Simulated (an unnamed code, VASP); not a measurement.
# Cross-check of TiCoSeSCl2 (1T-CoCl2 under 1T-TiSSe, AA) between VASP and the unnamed code, part 2 of 2

Aim: how closely do two programs agree when they are given the same cell, functional and k mesh? Of the first pair: The structure shown is the start of the unnamed-code relaxation below; VASP solves that cell, so the two are compared at the walk's first step.

VASP 6.6.1 and the unnamed code.

So far: Starting point; the unnamed code: relaxation, PBE with D3(BJ), DFT+U.

## (3) VASP: single point, PBE with D3(BJ), DFT+U, start cell, pair 1

Level of this step: PBE with D3(BJ), DFT+U (Co d 4 eV), spin-polarised from a ferromagnetic start; plane waves and PAW (Cl, Co, Se, Ti_sv, S) (VASP).

The same cell, functional, mesh and smearing now go to VASP, with its own data sets.

Lines of VASP's logs that name or quote its potential files are left out.

INCAR reads:

```
SYSTEM = TiCoSeSCl2
PREC = Accurate
ENCUT = 520
EDIFF = 1E-06
NELM = 200
ISMEAR = -1
SIGMA = 0.05
LREAL = .FALSE.
ALGO = Normal
GGA = PE
IVDW = 12
NBANDS = 34
ISPIN = 2
MAGMOM = 0.11 0.11 2.63 0 0 0
LDAU = .TRUE.
LDAUTYPE = 2
LDAUL = -1 2 -1 -1 -1
LDAUU = 0 4 0 0 0
LDAUJ = 0 0 0 0 0
LDAUPRINT = 1
LASPH = .TRUE.
LMAXMIX = 4
LORBIT = 11
LWAVE = .FALSE.
LCHARG = .FALSE.
ISIF = 2
LDIPOL = .TRUE.
IDIPOL = 3
DIPOL = 0.5 0.5 0.493
LVHAR = .TRUE.
GGA_COMPAT = .FALSE.
NELMDL = -8
KPAR = 2
```

POSCAR reads:

```
TiCoSeSCl2
1.0
    3.5075000000      0.0000000000      0.0000000000
   -1.7537500000      3.0375840000      0.0000000000
    0.0000000000      0.0000000000     47.3735680000
Cl Co Se Ti S
2 1 1 1 1
Direct
    0.6666666667      0.3333333333      0.4137328225
    0.3333333333      0.6666666667      0.4521246320
    0.0000000000      0.0000000000      0.4329287167
    0.6666666667      0.3333333333      0.5175619662
    0.0000000000      0.0000000000      0.5544292969
    0.3333333333      0.6666666667      0.5862671775
```

KPOINTS reads:

```
Automatic mesh
0
Gamma
12 12 1
0 0 0
```

The projector-augmented-wave data sets are Cl, Co, Se, Ti_sv and S (PBE family, release 64).

Started as:

```bash
mpirun -np 2 vasp_std
```

Numbers of over 12 decimals in the logs are rounded to 6 here.

The program printed:

```text
[banner, memory and clock lines left out]
running    2 mpi-ranks, on    1 nodes
 distrk:  each k-point on    1 cores,    2 groups
 distr:  one band on    1 cores,    1 groups

 POSCAR found type information on POSCAR ClCoSeTiS
 POSCAR found :  5 types and       6 ions
 LDA part: xc-table for (Slater+PW92), standard interpolation
 POSCAR, INCAR and KPOINTS ok, starting setup
 FFT: planning ... GRIDC
 FFT: planning ... GRID_SOFT
 FFT: planning ... GRID
 WAVECAR not read
 entering main loop
       N       E                     dE             d eps       ncg     rms          rms(c)
DAV:   1     0.414252411589E+03    0.41425E+03   -0.18088E+04  2968   0.104E+03
DAV:   2     0.420387553290E+02   -0.37221E+03   -0.35531E+03  3418   0.265E+02
DAV:   3    -0.274388876021E+02   -0.69478E+02   -0.67636E+02  3874   0.109E+02
DAV:   4    -0.312602603283E+02   -0.38214E+01   -0.37990E+01  3724   0.268E+01
DAV:   5    -0.315535784564E+02   -0.29332E+00   -0.29309E+00  3864   0.490E+00
DAV:   6    -0.315575624249E+02   -0.39840E-02   -0.39830E-02  3600   0.767E-01
DAV:   7    -0.315577118209E+02   -0.14940E-03   -0.14939E-03  3864   0.139E-01
DAV:   8    -0.315577139903E+02   -0.21694E-05   -0.21686E-05  3792   0.173E-02    0.259E+01
DAV:   9    -0.333981084143E+02   -0.18404E+01   -0.85876E+01  3388   0.850E+01    0.414E+01
DAV:  10    -0.310807033078E+02    0.23174E+01   -0.40739E+01  3608   0.607E+01    0.290E+01
DAV:  11    -0.543315910408E+02   -0.23251E+02   -0.29197E+02  3942   0.910E+01    0.412E+01
DAV:  12    -0.350928355334E+02    0.19239E+02   -0.77280E+01  3874   0.297E+01    0.296E+01
DAV:  13    -0.349026662352E+02    0.19017E+00   -0.11604E+01  3398   0.329E+01    0.267E+01
DAV:  14    -0.298403453891E+02    0.50623E+01   -0.76235E+00  3620   0.187E+01    0.145E+01
[...]
DAV:  56    -0.280293440442E+02    0.21304E-04   -0.21793E-05  3852   0.611E-02    0.200E-02
DAV:  57    -0.280293485525E+02   -0.45083E-05   -0.12909E-05  3504   0.394E-02    0.156E-02
DAV:  58    -0.280293545082E+02   -0.59557E-05   -0.53342E-06  3408   0.295E-02    0.127E-02
DAV:  59    -0.280293606513E+02   -0.61431E-05   -0.23028E-05  3822   0.794E-02    0.752E-03
DAV:  60    -0.280293966893E+02   -0.36038E-04   -0.10678E-05  3328   0.277E-02    0.443E-03
DAV:  61    -0.280294032719E+02   -0.65826E-05   -0.18153E-06  2770   0.182E-02    0.287E-03
DAV:  62    -0.280294059782E+02   -0.27064E-05   -0.18755E-06  2822   0.962E-03    0.235E-03
DAV:  63    -0.280294066946E+02   -0.71636E-06   -0.83579E-07  2476   0.149E-02
   1 F= -.29632686E+02 E0= -.29628364E+02  d E =-.864534E-02  mag=     3.0016
```

Hardware: 2 MPI ranks of Intel Xeon Platinum 8488C (Sapphire Rapids), shared host.

From OUTCAR (step 3):

```text
ion  position               nearest neighbor table
   1  0.667  0.333  0.414-   3 2.22   3 2.22   3 2.22
   2  0.333  0.667  0.452-   3 2.22   3 2.22   3 2.22
   3  0.000  0.000  0.433-   1 2.22   1 2.22   1 2.22   2 2.22   2 2.22   2 2.22
   4  0.667  0.333  0.518-   5 2.67   5 2.67   5 2.67
   5  0.000  0.000  0.554-   6 2.53   6 2.53   6 2.53   4 2.67   4 2.67   4 2.67
   6  0.333  0.667  0.586-   5 2.53   5 2.53   5 2.53

  LATTYP: Found a hexagonal cell.
 ALAT       =     3.5075000000
 C/A-ratio  =    13.5063629366

 Subroutine GETGRP returns: Found  6 space group operations
 (whereof  6 operations were pure point group operations)

The static configuration has the point symmetry C_3v.

 Found     19 irreducible k-points:

   k-points           NKPTS =     19   k-points in BZ     NKDIM =     19   number of bands    NBANDS=     34

   dimension x,y,z NGX =    28 NGY =   28 NGZ =  360
   dimension x,y,z NGXF=    56 NGYF=   56 NGZF=  720

   ENCUT  =  520.0 eV  38.22 Ry    6.18 a.u.   6.52  6.52 88.08*2*pi/ulx,y,z

   NELECT =      47.0000    total number of electrons

 k-points in reciprocal lattice and weights: Automatic mesh
   0.00000000  0.00000000  0.00000000       0.007
   0.08333333  0.00000000  0.00000000       0.042
   0.16666667  0.00000000  0.00000000       0.042
   0.25000000 -0.00000000  0.00000000       0.042
   0.33333333 -0.00000000  0.00000000       0.042
   0.41666667 -0.00000000  0.00000000       0.042
   0.50000000 -0.00000000  0.00000000       0.021
   0.08333333  0.08333333  0.00000000       0.042
   0.16666667  0.08333333  0.00000000       0.083
[...]
0.33333333  0.25000000  0.00000000       0.083
   0.33333333  0.33333333  0.00000000       0.014

atom =   3  type =  2  l = 2

 onsite density matrix

spin component  1

  0.9940  0.0000  0.0000 -0.0351 -0.0000
  0.0000  0.9907  0.0000 -0.0000 -0.0351
  0.0000  0.0000  0.9665 -0.0000 -0.0000
 -0.0351 -0.0000 -0.0000  0.9907 -0.0000
 -0.0000 -0.0351 -0.0000 -0.0000  0.9940

spin component  2

  0.5127  0.0000  0.0000  0.3408  0.0000
  0.0000  0.6729 -0.0000 -0.0000  0.3408
  0.0000 -0.0000  0.0404  0.0000 -0.0000
  0.3408 -0.0000  0.0000  0.6729  0.0000
  0.0000  0.3408 -0.0000  0.0000  0.5127

 occupancies and eigenvectors

  o =  0.0404  v =  0.0000  0.0000  0.0000  0.0000  0.0000 -0.0000 -0.0000  1.0000 -0.0000  0.0000      0.0000  0.0000  0.0000  0.0000  0.0000  0.0000  0.0000  0.0000  0.0000  0.0000
  o =  0.2428  v =  0.0000  0.0000  0.0000  0.0000  0.0000  0.0000 -0.6210 -0.0000 -0.0000  0.7838      0.0000  0.0000  0.0000  0.0000  0.0000  0.0000  0.0000  0.0000  0.0000  0.0000
  o =  0.2428  v =  0.0000  0.0000  0.0000  0.0000  0.0000 -0.7838 -0.0000 -0.0000  0.6210  0.0000      0.0000  0.0000  0.0000  0.0000  0.0000  0.0000  0.0000  0.0000  0.0000  0.0000
  o =  0.9428  v =  0.0000  0.0000  0.0000  0.0000  0.0000 -0.0000 -0.7838  0.0000 -0.0000 -0.6210      0.0000  0.0000  0.0000  0.0000  0.0000  0.0000  0.0000  0.0000  0.0000  0.0000
  o =  0.9428  v =  0.0000  0.0000  0.0000  0.0000  0.0000 -0.6210  0.0000 -0.0000 -0.7838  0.0000      0.0000  0.0000  0.0000  0.0000  0.0000  0.0000  0.0000  0.0000  0.0000  0.0000
  o =  0.9572  v =  0.0000 -0.7235 -0.0000  0.0000 -0.6903  0.0000  0.0000  0.0000  0.0000  0.0000      0.0000  0.0000  0.0000  0.0000  0.0000  0.0000  0.0000  0.0000  0.0000  0.0000
  o =  0.9572  v = -0.6903  0.0000  0.0000 -0.7235 -0.0000  0.0000  0.0000  0.0000  0.0000  0.0000      0.0000  0.0000  0.0000  0.0000  0.0000  0.0000  0.0000  0.0000  0.0000  0.0000
  o =  0.9665  v =  0.0000 -0.0000  1.0000  0.0000 -0.0000  0.0000  0.0000  0.0000  0.0000  0.0000      0.0000  0.0000  0.0000  0.0000  0.0000  0.0000  0.0000  0.0000  0.0000  0.0000
  o =  1.0274  v =  0.0000  0.6903  0.0000  0.0000 -0.7235  0.0000  0.0000  0.0000  0.0000  0.0000      0.0000  0.0000  0.0000  0.0000  0.0000  0.0000  0.0000  0.0000  0.0000  0.0000
  o =  1.0274  v = -0.7235 -0.0000 -0.0000  0.6903  0.0000  0.0000  0.0000  0.0000  0.0000  0.0000      0.0000  0.0000  0.0000  0.0000  0.0000  0.0000  0.0000  0.0000  0.0000  0.0000

 dipolmoment           0.000000      0.000000      0.034942 electrons x Angstroem

 average (electrostatic) potential at core
       1 -99.3680       2 -99.3710       3 -92.5065       4 -60.9192       5 -84.9794
       6 -94.1800

 E-fermi :  -3.0304

 spin component 1
 k-point     1 :       0.0000    0.0000    0.0000
  band No.  band energies     occupation
    ...
     19      -5.0197      1.00000
     20      -5.0197      1.00000
     21      -4.4461      1.00000
     22      -4.4179      1.00000
     23      -4.4179      1.00000
     24      -2.5916      0.00015
     25      -2.5916      0.00015
     26      -2.4993      0.00002
     27      -2.4993      0.00002
     28      -2.2849      0.00000
    ...

 k-point     2 :       0.0833    0.0000    0.0000
  band No.  band energies     occupation
    ...
     20      -5.0091      1.00000
     21      -4.5289      1.00000
     22      -4.4073      1.00000
     23      -4.2473      1.00000
     24      -3.3370      0.99783
     25      -3.0063      0.38163
     26      -2.4352      0.00001
     27      -2.1195      0.00000
     28      -2.0029      0.00000
     29      -0.3047      0.00000
    ...

 k-point     3 :       0.1667    0.0000    0.0000
  band No.  band energies     occupation
    ...
     21      -4.8575      1.00000
     22      -4.4445      1.00000
     23      -4.3514      1.00000
     24      -4.0735      1.00000
     25      -3.4104      0.99950
     26      -2.5436      0.00006
     27      -1.8206      0.00000
     28      -1.7761      0.00000
     29      -0.6506      0.00000
     30      -0.1679      0.00000
    ...

 k-point     4 :       0.2500   -0.0000    0.0000
  band No.  band energies     occupation
    ...
     21      -5.1248      1.00000
     22      -5.0201      1.00000
     23      -4.2431      1.00000
     24      -4.2370      1.00000
     25      -3.6902      1.00000
     26      -2.7320      0.00255
     27      -1.6867      0.00000
     28      -1.6379      0.00000
     29      -0.5962      0.00000
     30      -0.1895      0.00000
    ...

 k-point     5 :       0.3333   -0.0000    0.0000
  band No.  band energies     occupation
    ...
     21      -5.0995      1.00000
     22      -4.9242      1.00000
     23      -4.5447      1.00000
     24      -4.1280      1.00000
     25      -3.8238      1.00000
     26      -2.9130      0.08715
     27      -1.6594      0.00000
     28      -1.4924      0.00000
     29      -0.2726      0.00000
     30      -0.1482      0.00000
    ...

 k-point     6 :       0.4167   -0.0000    0.0000
  band No.  band energies     occupation
    ...
     22      -4.9177      1.00000
     23      -4.6207      1.00000
     24      -4.0540      1.00000
     25      -3.8581      1.00000
     26      -3.0330      0.51265
     27      -1.6567      0.00000
     28      -1.3593      0.00000
     29      -0.1022      0.00000
     30       0.0335      0.00000
     31       1.8093      0.00000
    ...

 Edisp (eV)   -1.60328

  Total       6.75103     6.75103     3.49449     0.00000     0.00000     0.00000
  in kB      21.42981    21.42981    11.09256     0.00000     0.00000     0.00000
  external pressure =       17.98 kB  Pullay stress =        0.00 kB

  energy-cutoff  :      520.00
  volume of cell :      504.73
      direct lattice vectors                 reciprocal lattice vectors
     3.507500000  0.000000000  0.000000000     0.285103350  0.164604501  0.000000000
    -1.753750000  3.037584000  0.000000000     0.000000000  0.329209003  0.000000000
     0.000000000  0.000000000 47.373568000     0.000000000  0.000000000  0.021108817

 POSITION                                       TOTAL-FORCE (eV/Angst)
 -----------------------------------------------------------------------------------
      1.75375      1.01253     19.60000         0.000000      0.000000     -4.850842
     -0.00000      2.02506     21.41876        -0.000000     -0.000000      4.804298
      0.00000      0.00000     20.50938        -0.000000     -0.000000      0.055424
      1.75375      1.01253     24.51876        -0.000000     -0.000000      1.453425
      0.00000      0.00000     26.26529         0.000000     -0.000000      0.294720
     -0.00000      2.02506     27.77357         0.000000     -0.000000     -1.757026
 -----------------------------------------------------------------------------------
    total drift:                               -0.000000      0.000000      0.001718

  FREE ENERGIE OF THE ION-ELECTRON SYSTEM (eV)
  ---------------------------------------------------
  free  energy   TOTEN  =       -29.6326862597 eV

  energy  without entropy=      -29.6240409194  energy(sigma->0) =      -29.62836359

 vacuum level on the upper side and lower side of the slab         2.737         2.143

 total charge
# of ion       s       p       d       tot
------------------------------------------
    1        1.609   3.631   0.000   5.240
    2        1.610   3.628   0.000   5.238
    3        0.393   0.549   7.314   8.257
    4        1.480   2.286   0.028   3.794
    5        2.166   6.132   1.732  10.031
    6        1.357   2.320   0.000   3.677
--------------------------------------------------
tot          8.615  18.546   9.074  36.235

 magnetization (x)
# of ion       s       p       d       tot
------------------------------------------
    1        0.015   0.142   0.000   0.158
    2        0.015   0.142   0.000   0.158
    3        0.010   0.013   2.522   2.545
    4        0.001  -0.001   0.000   0.000
    5        0.000   0.000   0.006   0.006
    6       -0.000  -0.000   0.000  -0.000
--------------------------------------------------
tot          0.041   0.298   2.528   2.867

[... 6 further parts left out ...]
```

The cell holds one magnetic atom, so no antiferromagnetic order fits into it.

## (4) Comparison

Known differences besides the potentials themselves: VASP starts from the moments at which the unnamed code ended; U acts on the PAW sphere in VASP and on atomic orbitals in the unnamed code, so only states and trends compare; the unnamed code cuts the interaction across the vacuum, VASP repeats the sheet with a dipole correction (LDIPOL); the data sets hold 65 valence electrons in the unnamed code (on its default PAW (the set named soft_2) files) and 47 in VASP; the cutoff is 420 eV in the unnamed code and 520 eV in VASP. Total energies have different zeros and are not compared.

Forces (eV/Å; atoms numbered as in POSCAR):

```csv
atom,"unnamed code x, y, z","VASP x, y, z"
Cl1,"0.000, 0.000, -5.028","0.000, 0.000, -4.851"
Cl2,"0.000, 0.000, 4.982","0.000, 0.000, 4.804"
Co3,"0.000, 0.000, 0.057","0.000, 0.000, 0.055"
Se4,"0.000, 0.000, 1.465","0.000, 0.000, 1.453"
Ti5,"0.000, 0.000, 0.289","0.000, 0.000, 0.295"
S6,"0.000, 0.000, -1.765","0.000, 0.000, -1.757"
```

The forces differ by 59 meV/Å r.m.s., which is 3.5 % of the r.m.s. force of 1.698 eV/Å (both taken over all components). Moments aren't recorded for both runs of this pair, so they may hold unlike magnetic states. Where the cell holds vacuum, a pressure given here is an average over it and none of the material.

## (5) What the set-up changes

Further runs change the set-up of one program: the unnamed code's method, potentials or start, or VASP's data sets, cutoff or form of LDA. The table gives that difference for each run.

```csv
run,r.m.s. force difference (meV/Å)
as above,59
"VASP with the data sets Cl, Co, Se_sv_GW, Ti_sv and S and a cutoff of 620 eV",60
```

## (6) the unnamed code: relaxation, PBE with D3(BJ), DFT+U

This run makes the geometry at which the two programs are then compared.

The structure compared here is the end of the unnamed-code relaxation.

This is the run of step 2 again, met here at its other cell.

## (7) VASP: single point, PBE with D3(BJ), DFT+U, relaxed cell, pair 2

The same cell, functional, mesh and smearing now go to VASP, with its own data sets.

INCAR is that of step 3.

POSCAR reads:

```
TiCoSeSCl2
1.0
    3.4881603815      0.0000000000      0.0000000000
   -1.7440801907      3.0208355028      0.0000000000
    0.0000000000      0.0000000000     47.3735681671
Cl Co Se Ti S
2 1 1 1 1
Direct
    0.6666666667      0.3333333333      0.4004359765
    0.3333333333      0.6666666667      0.4584639015
    0.0000000000      0.0000000000      0.4295265578
    0.6666666667      0.3333333333      0.5242776591
    0.0000000000      0.0000000000      0.5581711017
    0.3333333333      0.6666666667      0.5861693991
```

KPOINTS is that of step 3.

Started as:

```bash
mpirun -np 2 vasp_std
```

The program printed:

```text
[... set-up lines as in an earlier step ...]
 entering main loop
       N       E                     dE             d eps       ncg     rms          rms(c)
DAV:   1     0.406615199487E+03    0.40662E+03   -0.18039E+04  2952   0.104E+03
DAV:   2     0.380296043528E+02   -0.36859E+03   -0.35213E+03  3462   0.265E+02
DAV:   3    -0.297927753323E+02   -0.67822E+02   -0.66320E+02  3790   0.107E+02
DAV:   4    -0.336216336480E+02   -0.38289E+01   -0.38061E+01  3838   0.267E+01
[...]
DAV:  51    -0.302998820525E+02   -0.17198E-05   -0.22306E-08  2066   0.116E-03    0.426E-04
DAV:  52    -0.302998837758E+02   -0.17234E-05   -0.13260E-08  2096   0.113E-03    0.239E-04
DAV:  53    -0.302998845882E+02   -0.81241E-06   -0.91512E-09  2072   0.108E-03
   1 F= -.31914959E+02 E0= -.31912814E+02  d E =-.429098E-02  mag=     3.0003
```

Parts of OUTCAR (step 7):

```text
 Edisp (eV)   -1.61507

  Total      -0.32497    -0.32497    -0.18122    -0.00000     0.00000     0.00000
  in kB      -1.04301    -1.04301    -0.58166    -0.00000     0.00000     0.00000
  external pressure =       -0.89 kB  Pullay stress =        0.00 kB

 POSITION                                       TOTAL-FORCE (eV/Angst)
 -----------------------------------------------------------------------------------
      1.74408      1.00695     18.97008         0.000000     -0.000000      0.067764
     -0.00000      2.01389     21.71907        -0.000000     -0.000000     -0.067396
      0.00000      0.00000     20.34821        -0.000000      0.000000     -0.000512
      1.74408      1.00695     24.83690         0.000000      0.000000     -0.014478
      0.00000      0.00000     26.44256        -0.000000     -0.000000      0.003817
     -0.00000      2.01389     27.76894         0.000000     -0.000000      0.010805
 -----------------------------------------------------------------------------------
    total drift:                                0.000000     -0.000000      0.000000

  FREE ENERGIE OF THE ION-ELECTRON SYSTEM (eV)
  ---------------------------------------------------
  free  energy   TOTEN  =       -31.9149594276 eV

  energy  without entropy=      -31.9106684463  energy(sigma->0) =      -31.91281394

 magnetization (x)
# of ion       s       p       d       tot
------------------------------------------
    1        0.007   0.099   0.000   0.106
    2        0.007   0.099   0.000   0.106
    3        0.016   0.012   2.668   2.696
    4        0.000   0.001   0.000   0.001
    5        0.000   0.000   0.002   0.002
    6        0.000   0.001   0.000   0.001
--------------------------------------------------
tot          0.030   0.212   2.671   2.912

[... 1 part as in an earlier step ...]

[... 2 further parts left out ...]
[key lines of the parts left out:]
E-fermi :  -2.9427
```

## (8) Differences

What differs besides the data sets and the points named for the pairs above, as far as they apply: the data sets hold 65 valence electrons in the unnamed code (on its default PAW (the set named soft_2) files) and 47 in VASP; site moments are counted in spheres of each program's own size. Total energies have different zeros and are not compared.

Compared:

```csv
quantity,unnamed code,VASP,difference
total moment (μB),3.00,3.00,0.00
moment on Co3 (μB),2.63,2.70,-0.07
moment on Cl1 (μB),0.12,0.11,+0.01
moment on Cl2 (μB),0.11,0.11,+0.01
```

Forces (eV/Å; atoms numbered as in POSCAR):

```csv
atom,"unnamed code x, y, z","VASP x, y, z"
Cl1,"0.000, 0.000, 0.000","0.000, 0.000, 0.068"
Cl2,"0.000, 0.000, -0.001","0.000, 0.000, -0.067"
Co3,"0.000, 0.000, 0.000","0.000, 0.000, -0.001"
Se4,"0.000, 0.000, 0.000","0.000, 0.000, -0.014"
Ti5,"0.000, 0.000, 0.000","0.000, 0.000, 0.004"
S6,"0.000, 0.000, 0.000","0.000, 0.000, 0.011"
```

The forces differ by 23 meV/Å r.m.s., where the r.m.s. force is 0.000 eV/Å in the unnamed code and 0.023 eV/Å in VASP: the atoms lie near their places of rest in the unnamed code, so a percentage would say little (all taken over all components). Where the cell holds vacuum, a pressure given here is an average over it and none of the material.

## (9) Results

| Property | Result |
| --- | --- |
| r.m.s. force difference (single point, PBE with D3(BJ), DFT+U, start cell, pair 1) | 3.5 % of the r.m.s. force |
| difference in total moment (single point, PBE with D3(BJ), DFT+U, relaxed cell, pair 2) | 0 μB |
| r.m.s. force difference (single point, PBE with D3(BJ), DFT+U, relaxed cell, pair 2) | 23 meV/Å |

The r.m.s. force difference is 23 meV/Å (single point, PBE with D3(BJ), DFT+U, relaxed cell, pair 2). The data sets hold unlike numbers of valence electrons (65 in the unnamed code and 47 in VASP), so part of the differences may come from the potentials. For single point, PBE with D3(BJ), DFT+U, start cell, pair 1, no further run moves any of the tabulated differences by more than a quarter of its size. By the marks of this series, far apart in the single point, PBE with D3(BJ), DFT+U, relaxed cell, pair 2 pair: the r.m.s. force difference, 23 meV/Å. What causes the difference of the single point, PBE with D3(BJ), DFT+U, relaxed cell, pair 2 pair stays open here. How closely two codes agree says nothing of how well the functional describes the real material.

[Lines on the potential files, build, host, timing and source positions are cut from VASP's logs without a mark.]

[Logs are printed without paths, hosts, clocks, repeated set-up lines and the standing remarks that a program may print on its own settings, such as how far it seeks lower states.]

[Hosts, paths, dates, database ids (printed as entryN), source tags and the programs' standing remarks are cut or masked in the printed files.]

[VASP runs that did not converge can be left out without a line of their own.]
